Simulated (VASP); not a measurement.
Data:

```yaml
crystal:
  lattice:
    - [6.66597, 0.00000, 0.00000]
    - [0.00000, 6.30427, 0.00000]
    - [0.00000, 0.00000, 24.73382]
  atoms:
    - { symbol: Zn, position: [0.11444, 0.03111, 0.36204] }
    - { symbol: Zn, position: [0.88556, 0.53111, 0.36204] }
    - { symbol: Zn, position: [0.66894, 0.98848, 0.41965] }
    - { symbol: Zn, position: [0.33106, 0.48848, 0.41965] }
    - { symbol: Zn, position: [0.16657, 0.99095, 0.50000] }
    - { symbol: Zn, position: [0.83343, 0.49095, 0.50000] }
    - { symbol: Zn, position: [0.66894, 0.98848, 0.58035] }
    - { symbol: Zn, position: [0.33106, 0.48848, 0.58035] }
    - { symbol: Zn, position: [0.11444, 0.03111, 0.63796] }
    - { symbol: Zn, position: [0.88556, 0.53111, 0.63796] }
    - { symbol: S, position: [0.17907, 0.37255, 0.33997] }
    - { symbol: S, position: [0.82093, 0.87255, 0.33997] }
    - { symbol: S, position: [0.66737, 0.36619, 0.42202] }
    - { symbol: S, position: [0.33263, 0.86619, 0.42202] }
    - { symbol: S, position: [0.16953, 0.36740, 0.50000] }
    - { symbol: S, position: [0.83047, 0.86740, 0.50000] }
    - { symbol: S, position: [0.66737, 0.36619, 0.57798] }
    - { symbol: S, position: [0.33263, 0.86619, 0.57798] }
    - { symbol: S, position: [0.17907, 0.37255, 0.66003] }
    - { symbol: S, position: [0.82093, 0.87255, 0.66003] }
```

Calculation: PBE GGA, VASP's PBE PAW potentials (set 64) (plane waves; VASP). Run with PREC = Normal, LREAL = Auto, 400 eV cut-off, 3×3×1 Γ-centred mesh, Gaussian smearing of 0.050 eV, potentials Zn S.

Task: What does the run give for the energy per atom (σ→0), band gap (on the k-mesh) with the smallest direct gap where there is one?

Result: 
```json
{
  "band gap (on the k-mesh)": "2.55 eV",
  "smallest direct gap (on the k-mesh)": "2.55 eV",
  "energy per atom (σ→0)": "-3.326 eV/atom"
}
```

Of the energy, only differences to runs with the same potentials and settings are physical.

The cell is a thin slab with vacuum, built from ZnS (wurtzite, the high-temperature form): (110) face.
